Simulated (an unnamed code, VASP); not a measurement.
## BiB in two plane-wave programs

One calculation is typed for both programs; each brings its own data sets. How far apart do they land? The cell is generated by rule, not measured, and may not be a known phase. The cell is taken from a series of runs on this material, whose earlier steps may have relaxed, scaled, displaced or heated it; both programs get it as it stands.

Program: the unnamed code. Level of theory: plane waves, with VASP 6.6.1 beside it; LDA. Results are calculated unless marked as measured.

The structure was built from a prototype and need not be the compound's stable phase.

### Step 1. Starting point

It takes space group P6_3mc (No. 186, hexagonal). The conventional cell has a = 3.809 Å, b = 3.809 Å, c = 6.281 Å, α = 90.00°, β = 90.00°, γ = 120.00°. Nearest to B lie 4 Bi at 2.34 to 2.35 Å. Bi has 4 B at 2.34 to 2.35 Å nearest. Farther neighbours are not listed.

### Step 2. The unnamed code: zone-centre phonons, LDA

The unnamed code runs on its default PAW (the set named soft_2) files.

Second derivatives magnify differences that forces hide, and they need a tight electronic threshold.

The input, input.yaml:

```yaml
crystal:
  lattice:
    - [3.8089079389, 0.0, 0.0]
    - [-1.9044539695, 3.2986110358, 0.0]
    - [0.0, 0.0, 6.2805465557]
  atoms:
    - { symbol: B, position: [0.3333333333, 0.6666666667, 0.1676775033] }
    - { symbol: B, position: [0.6666666667, 0.3333333333, 0.6676775033] }
    - { symbol: Bi, position: [0.6666666667, 0.3333333333, 0.2931654767] }
    - { symbol: Bi, position: [0.3333333333, 0.6666666667, 0.7931654767] }
kpoints:
  mp_grid: { grid: [9, 9, 6] }
hamiltonian:
  xc: lda
scf:
  occupations: { method: methfessel_paxton, width: 0.15 }
output:
  eigenvalues: true
phonons:
  method: dfpt
```

Command:

```
$ dft run input.yaml --threads 4 --pin off --max-ram 7168MiB --backend cpu --events-out ev --progress --plain --runs-dir out
```

Numbers of over 12 decimals in the logs are rounded to 6 here.

Log:

```text
Engine: dft, aarch64-unknown-linux-gnu
Pseudopotentials: kind: paw
Pseudopotential: B, paw, valence charge 3, recommended cutoff 420 eV (normal), B.paw
Pseudopotential: Bi, paw, valence charge 15, recommended cutoff 420 eV (normal), Bi.paw
Functional definition: SPW92
  exchange = slater_x
  correlation = pw_c
Crystal: 4 atoms, lattice volume = 78.909 Å³
Basis set: ecut = 420 eV, 1521 PW (Γ), exchange–correlation on 54×54×96 points (8 copies of the dense FFT grid, shifted against one another)
Bands: 22, of which v1, the nominal top of the filled ones, is band 18 counted from 1 (17 counted from 0)
Symmetry: 12 space group operations
k-points: 140 of 486 (irreducible under 2 space group operations, time reversal used)
Non-local potential: B, projectors of the file, l = 0: 2, l = 1: 2, l = 2: 1
Non-local potential: Bi, projectors of the file, l = 0: 2, l = 1: 2, l = 2: 2, l = 3: 2
PAW form: soft (Blöchl's): semilocal exchange-correlation on the pseudo side does not see the compensation charge
PAW frozen core: B, regenerated for the run's functional, and the local potential with it (the file was generated under x = pbe(κ = 0.804, μ = 0.219515), c = pbe(β = 0.066725))
PAW frozen core: Bi, regenerated for the run's functional, and the local potential with it (the file was generated under x = pbe(κ = 0.804, μ = 0.219515), c = pbe(β = 0.066725))
PAW one-centre angular grid: B, 110 points (default); XC on 64 Gauss nodes
PAW one-centre angular grid: Bi, 590 points (default); XC on 64 Gauss nodes
Initial density: superposition of atomic densities (neutral atoms: chi_scale 0, normalization atom), corrected by the library's trained network
Initial wavefunctions: pseudopotential atomic-orbital guess
Functional: x = slater, c = lda
SCF iter   1: F=—  HF=-24468.052064 eV  |F-HF|=—  |Δ(HF+E_count)|=         —  Δρ=7.39e-3  dr2=5.93e-2  ethr=1.77e-3  ⟨swp⟩=5.3  Hψ=14757  notcnv=0
preconditioner: auto → Resta (q_TF=auto, 2.394 Å⁻¹)  ε∞=2.9  [insulator: Δε(μ)=0.212 eV  Ē_g=18.244 eV  σ=0.150 eV  W_gap=0.87  n_scr=22 (ndim 8)  ℏωp=25.1 eV  f_vac=0.005  D(μ)=0.01/eV (n_scr^D=0)  ε∞_Penn≈2.9]
SCF iter   2: F=—  HF=-24468.036234 eV  |F-HF|=—  |Δ(HF+E_count)|=   1.58e-2  S|Δr|=    0.00e0  Δρ=2.64e-3  dr2=4.73e-3  ethr=1.65e-4  ⟨swp⟩=1.4  Hψ=4361  notcnv=0
SCF iter   3: F=—  HF=-24468.035260 eV  |F-HF|=—  |Δ(HF+E_count)|=   9.74e-4  S|Δr|=    0.00e0  Δρ=7.57e-4  dr2=3.33e-4  ethr=1.31e-5  ⟨swp⟩=2.5  Hψ=4345  notcnv=0
SCF iter   4: F=—  HF=-24468.035258 eV  |F-HF|=—  |Δ(HF+E_count)|=   1.77e-6  S|Δr|=    0.00e0  Δρ=1.49e-4  dr2=1.40e-5  ethr=9.24e-7  ⟨swp⟩=2.0  Hψ=3856  notcnv=0
SCF iter   5: F=—  HF=-24468.035258 eV  |F-HF|=—  |Δ(HF+E_count)|=   6.05e-7  S|Δr|=    0.00e0  Δρ=2.17e-5  dr2=3.16e-7  ethr=3.89e-8  ⟨swp⟩=1.7  Hψ=3885  notcnv=0
SCF iter   6: F=—  HF=-24468.035263 eV  |F-HF|=—  |Δ(HF+E_count)|=   4.53e-6  S|Δr|=    0.00e0  Δρ=1.89e-6  dr2=2.27e-9  ethr=8.79e-10  ⟨swp⟩=2.6  Hψ=5305  notcnv=0
SCF iter   7: F=—  HF=-24468.035263 eV  |F-HF|=—  |Δ(HF+E_count)|=  9.71e-10  S|Δr|=    0.00e0  Δρ=4.82e-7  dr2=1.82e-10  ethr=6.31e-12  ⟨swp⟩=2.0  Hψ=5592  notcnv=0
SCF iter   8: F=-24468.035263 eV  HF=-24468.035263 eV  |F-HF|=3.64e-12  |Δ(HF+E_count)|=  3.64e-12  S|Δr|=    0.00e0  Δρ=9.23e-8  dr2=8.36e-12  ethr=1.00e-12  ⟨swp⟩=5.3  Hψ=16397  notcnv=0
SCF 1 converged in 8 iterations: F = -24468.035263 eV  dr2 = 8.36e-12
  greatest PAW one-centre occupation: 0.988 electrons in one spin orbital (limit 2), on the Bi atom at site 3 (counted from 0), in its partial waves of l = 2
DFPT response loops at Γ: preconditioner auto → Kerker (q_TF=auto, 2.394 Å⁻¹) (partly filled bands, converged f_vac=0.005); β = 1.00, the filter's whole step (`scf.mixing.beta` (0.50) is not read by the response loops under this deck's `scf.mixing.preconditioner`; to damp them name `kerker` or `kerker_dos`, under which they read `scf.mixing.beta`, and type it under 1.00, their step now; both keys bind the ground state too); Broyden in place of MSR1
SCF converged after 8 iterations
Stability not checked: this state was not tested for a lower state beside it, because cold or Methfessel-Paxton smearing, or corrected tetrahedra, fill the levels in a way that the test cannot read (fill_not_monotonic; see scf.lower_state_search)
Free energy (F): -24468.035263 eV
Harris-Foulkes:  -24468.035263 eV  (|F-HF|=3.64e-12)
Internal energy: -24468.035500 eV  (E = F + TS)
E sigma→0 (E₀):  -24468.035322 eV
Entropy (-TS):   0.000237 eV (0.059 meV/atom)
Fermi energy:    11.237533 eV
Step filling:    the computed levels leave a gap of 0.2341 eV = 1.6 smearing widths at the electron count; against every level under it full and every level over it empty, smearing changes F+E_penalty+E_count by +0.087 meV and its σ→0 estimate by +0.028 meV
--- Per-component energies (eV) ---
  E_band       = -165.831037
  E_kinetic    = 701.989121
  E_local      = -3044.507821  (includes V_loc(G=0)·N_el)
  E_nonlocal   = 1152.496740
  E_hartree    = 987.205954
  E_xc         = -361.198493
  E_vxc        = -361.110541  (∫ρ·V_xc dr)
  E_paw        = -20854.908485  (= ΣΔE_a)
  E_vpaw       = -589.109407  (= ΣTr[D̂ρ^β])
  E_aug_tail   = -0.001028  (compensation charges beyond the density's cutoff)
  E_ewald      = -3049.193386
  E_core_change = 0.081899  (= ΣΔE_core)
  E_smearing   = 0.000237  (= −TS)
  E_closure    = 0.000000  (closes the sum)
  Σ components = -24468.035263   (vs F -24468.035263, Δ=0.00e0)
--- Band table (eV; the first three rows and the last of 140) ---
  k-point 0: bands = [... 14 lower, 9.2956, 10.8515, 11.0961, 11.0961, 11.3301, 11.8418, 13.6496, 13.6496]
  k-point 1: bands = [... 14 lower, 9.3818, 9.6272, 10.9068, 10.9068, 11.4059, 12.5743, 13.8328, 13.8328]
  k-point 2: bands = [... 14 lower, 9.6320, 9.6320, 10.4807, 10.4807, 11.6336, 12.4763, 14.2655, 14.2655]
  k-point 139: bands = [... 14 lower, 7.0451, 7.0451, 8.1992, 8.1992, 12.9410, 12.9410, 14.8966, 14.8966]
--- Phonons (Γ-DFPT): 4 representative perturbations + reference, on 140 of 486 k-points (Σ response iterations 12) ---
  k mesh reduced under 2 symmetry operations, with k and −k counted as one. Each operation leaves every solved perturbation unchanged. A smaller set is not used because it would not reduce the number of displacements times k-points to solve
  ASR residual: 3.754e-5 → 0.000e0 eV/Å²; symmetrization residual: 2.884e-6 eV/Å²
  ASR residual per site (eV/Å²): 5.66e-6 5.66e-6 3.75e-5 3.75e-5
  Γ frequencies (cm⁻¹): 0.00 0.00 0.00 58.70 58.70 157.74 522.32 522.32 538.76 544.10 544.10 564.57
  non-analytic LO–TO correction: not included (Born effective charges unavailable; polar crystals: no LO–TO splitting at Γ)
```

The job ended after 29 s (4 threads of Arm Neoverse V2, shared host).

The column dr2 measures how far the density is from self-consistency, as an energy; F and HF (Harris–Foulkes) agree once it is small.

[end of part 1 of 2]

[Lines on the potential files, build, host, timing and source positions are cut from VASP's logs without a mark.]

[Logs are printed without paths, hosts, clocks, repeated set-up lines and the standing remarks that a program may print on its own settings, such as how far it seeks lower states.]

[Hosts, paths, dates, database ids (printed as entryN), source tags and the programs' standing remarks are cut or masked in the printed files.]

[VASP runs that did not converge can be left out without a line of their own.]
